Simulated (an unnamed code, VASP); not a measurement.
# SnTe in two plane-wave programs

One calculation is typed for both programs; each brings its own data sets. How far apart do they land? The cell is taken from a series of runs on this material, whose earlier steps may have relaxed, scaled, displaced or heated it; both programs get it as it stands.

Calculated with the unnamed code; plane waves, with VASP 6.6.1 beside it; PBE.

### Step 1. Set-up

The cell holds 4 atoms: 2 Sn and 2 Te. Cell: a = 4.559 Å, b = 4.562 Å, c = 29.500 Å, α = 90.0°, β = 90.0°, γ = 90.0°. Vacuum lies along c.

### Step 2. The unnamed code: G0W0 gap, PBE

The unnamed code runs on its default PAW (the set named soft_2) files.

Quasiparticle shifts depend on high empty states and on the cores, so they are the hardest test of two PAW sets.

File input.yaml:

```yaml
crystal:
  lattice:
    - [4.5594486497, 0.0, 0.0]
    - [0.0, 4.5616783254, 0.0]
    - [0.0, 0.0, 29.5]
  atoms:
    - { symbol: Sn, position: [0.0553144511, 0.0, 0.5452180727] }
    - { symbol: Te, position: [0.5446855489, 0.5, 0.5535172982] }
    - { symbol: Sn, position: [0.5553144511, 0.5, 0.4547819273] }
    - { symbol: Te, position: [0.0446855489, 0.0, 0.4464827018] }
  periodic: [true, true, false]
kpoints:
  mp_grid: { grid: [6, 6, 1] }
hamiltonian:
  xc: pbe
scf:
  occupations: { method: fixed }
gw:
  n_empty_bands: 264
  ecut_chi: 33.0
  qp_bands: [v2, c2]
  qp_kpoints: band_edges
  screening: { model: contour_deformation }
```

Launch:

```
> dft run input.yaml --threads 3 --pin off --max-ram 92160MiB --backend cuda --events-out ev --progress --plain --runs-dir out --devices 1 --max-vram 13GiB
```

Numbers of over 12 decimals in the logs are rounded to 6 here.

Log:

```text
GPUs: using 1 of 1 available (devices: 1).
Engine: dft, x86_64-unknown-linux-gnu
Pseudopotentials: kind: paw
Pseudopotential: Sn, paw, valence charge 14, recommended cutoff 420 eV (normal), Sn.paw
Pseudopotential: Te, paw, valence charge 16, recommended cutoff 420 eV (normal), Te.paw
Functional definition: PBE
  parameter kappa = 0.804
  parameter beta = 0.066725
  exchange = pbe_x(kappa = kappa, mu = beta*pi^2/3)
  correlation = pbe_c(beta = beta)
device memory: the entry about to start is reckoned to put 4.6 GiB on a device that reports 46.6 GiB free (of which the cap on the GPU budget leaves the run 13.0 GiB)
GPU FFT provider: cuFFT
GPU libraries: cuBLAS 13.8.2, cuFFT 12.4.0, cuSOLVER 12.3.4
Crystal: 4 atoms, lattice volume = 613.563 Å³
Basis set: ecut = 420 eV, 11979 PW (Γ)
Bands: 36, of which v1, the nominal top of the filled ones, is band 30 counted from 1 (29 counted from 0)
Symmetry: 4 space group operations
Space group: Pmn21 (ITA 31), of the structure as read, at distance tolerance 8.5e-5 Å
k-points: 16 of 36 (time reversal used)
Non-local potential: Sn, projectors of the file, l = 0: 2, l = 1: 2, l = 2: 2, l = 3: 2
Non-local potential: Te, projectors of the file, l = 0: 2, l = 1: 2, l = 2: 2, l = 3: 2
PAW form: soft (Blöchl's): semilocal exchange-correlation on the pseudo side does not see the compensation charge
PAW one-centre angular grid: Sn, 590 points (default); XC on 64 Gauss nodes
PAW one-centre angular grid: Te, 590 points (default); XC on 64 Gauss nodes
Initial density: superposition of atomic densities (neutral atoms: chi_scale 0, normalization atom), corrected by the library's trained network
Initial wavefunctions: pseudopotential atomic-orbital guess
GPU buffer pool allocated for 204800 grid points (all kernels)
GPU transforms: local potential and band sums: pruned to the plane-wave sphere, on 32×32×200
Functional: x = pbe(κ = 0.804, μ = 0.219515), c = pbe(β = 0.066725)
SCF iter   1: F=—  HF=-26009.247339 eV  |F-HF|=—  |Δ(HF+E_count)|=         —  Δρ=7.32e-4  dr2=2.88e-2  ethr=1.77e-3  ⟨swp⟩=7.8  Hψ=2549  notcnv=0  defer=55
preconditioner: auto → Resta (q_TF=auto, 1.852 Å⁻¹)  ε∞=1.8  [insulator: Δε(μ)=1.202 eV  Ē_g=7.565 eV  n_scr=60 (ndim 8)  ℏωp=6.7 eV  f_vac=0.748  ε∞_Penn≈1.8  vacuum switching on, ρ_ref=4.2e-3 e/Å³]
SCF iter   2: F=—  HF=-26009.238508 eV  |F-HF|=—  |Δ(HF+E_count)|=   8.83e-3  Δρ=4.61e-4  dr2=2.56e-3  ethr=4.80e-5  ⟨swp⟩=5.1  Hψ=1573  notcnv=0  defer=65
SCF iter   3: F=—  HF=-26009.238369 eV  |F-HF|=—  |Δ(HF+E_count)|=   1.39e-4  Δρ=1.79e-4  dr2=7.27e-4  ethr=4.27e-6  ⟨swp⟩=3.8  Hψ=1284  notcnv=0  defer=65
SCF iter   4: F=—  HF=-26009.238502 eV  |F-HF|=—  |Δ(HF+E_count)|=   1.33e-4  Δρ=6.12e-5  dr2=6.05e-5  ethr=1.21e-6  ⟨swp⟩=3.0  Hψ=827  notcnv=0  defer=65
SCF iter   5: F=—  HF=-26009.238501 eV  |F-HF|=—  |Δ(HF+E_count)|=   1.32e-6  Δρ=2.28e-5  dr2=4.76e-6  ethr=1.01e-7  ⟨swp⟩=3.4  Hψ=972  notcnv=0  defer=64
SCF iter   6: F=—  HF=-26009.238504 eV  |F-HF|=—  |Δ(HF+E_count)|=   2.88e-6  Δρ=6.47e-6  dr2=3.41e-7  ethr=7.93e-9  ⟨swp⟩=3.8  Hψ=1228  notcnv=0  defer=64
SCF iter   7: F=-26009.238504 eV  HF=-26009.238504 eV  |F-HF|=1.86e-8  |Δ(HF+E_count)|=   1.58e-7  Δρ=1.84e-6  dr2=1.78e-8  ethr=1.67e-10  ⟨swp⟩=20.4  Hψ=3130  notcnv=0
SCF 1 converged in 7 iterations: F = -26009.238504 eV  dr2 = 1.78e-8
  greatest PAW one-centre occupation: 0.998 electrons in one spin orbital (limit 2), on the Te atom at site 1 (counted from 0), in its partial waves of l = 2
device memory: the entry about to start is reckoned to put 6.0 GiB (of the 6.1 GiB reckoned in all, the device holds 0.2 GiB already) on a device that reports 47.4 GiB free (of which the cap on the GPU budget leaves the run 12.9 GiB)
NSCF: frozen V_eff on 16 k-points
the band table was solved once the SCF had ended and its energy, with any forces and stress, was formed, with the checks that follow a solve (3188 applications of the Hamiltonian). They found nothing against the state; the energy, forces and stress were not computed again (output.eigenvalues in the input reference)
device memory: the entry about to start is reckoned to put 7.1 GiB on a device that reports 51.3 GiB free (of which the cap on the GPU budget leaves the run 13.0 GiB)
NSCF: frozen V_eff on 16 k-points
G₀W₀ screening: q 1/16
[... further progress lines ...]
SCF converged after 7 iterations
Free energy (F): -26009.238504 eV
Harris-Foulkes:  -26009.238504 eV  (|F-HF|=1.86e-8)
Internal energy: -26009.238504 eV  (E = F + TS)
E sigma→0 (E₀):  -26009.238504 eV
Fermi energy:    -4.388272 eV
--- Per-component energies (eV) ---
  E_band       = -1509.027261
  E_kinetic    = 729.842907
  E_local      = -92049.776241  (includes V_loc(G=0)·N_el)
  E_nonlocal   = -686.117261
  E_hartree    = 46178.577730
  E_xc         = -1013.787868
  E_vxc        = -399.511461  (∫ρ·V_xc dr)
  E_paw        = -17591.196867  (= ΣΔE_a)
  E_vpaw       = -1460.630549  (= ΣTr[D̂ρ^β])
  E_aug_tail   = -0.000388  (compensation charges beyond the density's cutoff)
  E_ewald      = 38423.219483
  E_smearing   = -0.000000  (= −TS)
  E_closure    = -0.000000  (closes the sum)
  Σ components = -26009.238504   (vs F -26009.238504, Δ=0.00e0)
--- Band table (eV; the first three rows and the last of 16) ---
  k-point 0: bands = [... 26 lower, -7.1250, -5.9948, -5.9820, -5.2024, -2.7610, -1.2147 (-1.2147°), -0.5718 (-0.5718°), -0.5496 (-0.5530°), ... 2 higher]
  k-point 1: bands = [... 26 lower, -6.7451, -5.8175, -5.3772, -5.2781, -2.8263, -1.5538 (-1.5538°), -1.5081 (-1.5081°), -0.8410 (-0.8410°), ... 2 higher]
  k-point 2: bands = [... 26 lower, -6.2059, -5.4543, -5.3842, -4.3889, -3.0252, -2.8516, -2.7210, -2.0136, ... 2 higher]
  k-point 15: bands = [... 26 lower, -7.5032, -7.5032, -6.0716, -6.0716, -1.4077, -1.4077, -0.7060, -0.7060, ... 2 higher]
  ° read free of the cell's end (the report's vacuum.weakly_bound_levels)
--- G₀W₀: contour deformation, 6 samples at zero and on the imaginary axis and 1 off it, 36 q-points, 264 empty bands' worth ---
  eigenvalues of the whole cell's RPA ε∞ on this k-mesh (on a slab, of 1 + 4πα/V) = 1.1900, 9.7829, 9.8308; static W/v taken at q = 0 is 0.301669
  gw.qp_kpoints: band_edges: 11 of 16 stored k-points solved, in 1 pass; an edge of the gap read off the rows below is read off those points alone
    valence top: of the k-points left out ik 13 came nearest to being solved in a further pass, in band 30 (counted from 1, as in the quasiparticle table): it holds the edge there only if its correction is more favourable than any solved in that band by at least 0.925 eV; those differ by 0.270 eV
    conduction bottom: of the k-points left out ik 13 came nearest to being solved in a further pass, in band 32 (counted from 1, as in the quasiparticle table): it holds the edge there only if its correction is more favourable than any solved in that band by at least 0.453 eV; those differ by 0.378 eV
    ik  band        ε_KS         Σx   Σc(E_QP)       V_xc       Z   E_QP_lin       E_QP  E_QP is
     0    29     -5.9820   -14.9281     2.0787   -12.8510  0.6705    -5.9804    -5.9804  root
     0    30     -5.2024   -14.9063     1.7367   -13.1533  0.6890    -5.2187    -5.2187  root
     0    31     -2.7610    -6.0461    -3.0756    -9.4336  0.7087    -2.4437    -2.4490  root
     0    32     -1.2147    -4.9930    -3.5856    -8.6774  0.7128    -1.1156    -1.1159  root
     1    29     -5.3772   -14.6034     1.4224   -13.2640  0.6781    -5.2947    -5.2941  root
     1    30     -5.2781   -14.9395     1.7339   -13.1910  0.6869    -5.2928    -5.2928  root
     1    31     -2.8263    -5.8529    -3.0943    -9.2465  0.7109    -2.5223    -2.5270  root
     1    32     -1.5538    -8.2695    -3.5554   -12.3013  0.6857    -1.0609    -1.0774  root
     2    29     -5.3842   -13.8971     1.2088   -12.7145  0.6823    -5.3581    -5.3580  root
     2    30     -4.3889   -14.1670     0.6123   -13.7353  0.7053    -4.2096    -4.2084  root
     2    31     -3.0252    -8.5336    -2.7728   -11.7194  0.7094    -2.6038    -2.6123  root
     2    32     -2.8516    -8.3866    -2.8522   -11.6655  0.7030    -2.4153    -2.4250  root
     3    29     -4.5715   -13.0879     0.3326   -12.8842  0.7065    -4.4432    -4.4426  root
     3    30     -4.5715   -13.0879     0.3326   -12.8842  0.7065    -4.4432    -4.4426  root
     3    31     -3.0698    -8.8316    -2.5964   -11.8580  0.7056    -2.6306    -2.6399  root
     3    32     -3.0698    -8.8316    -2.5964   -11.8580  0.7056    -2.6306    -2.6399  root
     4    29     -5.3729   -14.6026     1.4224   -13.2633  0.6781    -5.2905    -5.2899  root
     4    30     -5.2788   -14.9395     1.7341   -13.1907  0.6869    -5.2935    -5.2935  root
     4    31     -2.8248    -5.8528    -3.0944    -9.2465  0.7109    -2.5208    -2.5256  root
     4    32     -1.5498    -8.2267    -3.5720   -12.2717  0.6830    -1.0627    -1.0768  root
     5    29     -5.1294   -14.5798     1.3540   -13.2797  0.6898    -5.0756    -5.0754  root
     5    30     -4.6039   -14.9703     1.0974   -14.0217  0.7007    -4.4560    -4.4551  root
     5    31     -2.9663    -8.3292    -2.8917   -11.6520  0.7054    -2.5254    -2.5351  root
     5    32     -2.8003    -5.9371    -3.1185    -9.3646  0.7109    -2.4862    -2.4913  root
[...]
12    29     -4.5759   -13.0726     0.3236   -12.8786  0.7065    -4.4469    -4.4463  root
    12    30     -4.5759   -13.0726     0.3236   -12.8786  0.7065    -4.4469    -4.4463  root
    12    31     -3.0707    -8.7528    -2.6203   -11.8045  0.7051    -2.6298    -2.6392  root
    12    32     -3.0707    -8.7528    -2.6203   -11.8045  0.7051    -2.6298    -2.6392  root
    15    29     -6.0716   -14.6398     1.9839   -12.5670  0.6734    -6.1611    -6.1606  root
    15    30     -6.0716   -14.6398     1.9839   -12.5670  0.6734    -6.1611    -6.1606  root
    15    31     -1.4077    -7.1114    -3.5228   -11.0881  0.6781    -0.9399    -0.9538  root
    15    32     -1.4077    -7.1114    -3.5228   -11.0881  0.6781    -0.9399    -0.9538  root
```

Wall time 53 s (1 × NVIDIA H100 80GB HBM3 (shared by up to 6 runs) with 3 threads of AMD EPYC 7R13 (Zen 3), shared host); peak memory 2.3 GiB.

[end of part 1 of 2]

[Lines on the potential files, build, host, timing and source positions are cut from VASP's logs without a mark.]

[Logs are printed without paths, hosts, clocks, repeated set-up lines and the standing remarks that a program may print on its own settings, such as how far it seeks lower states.]

[Hosts, paths, dates, database ids (printed as entryN), source tags and the programs' standing remarks are cut or masked in the printed files.]

[VASP runs that did not converge can be left out without a line of their own.]
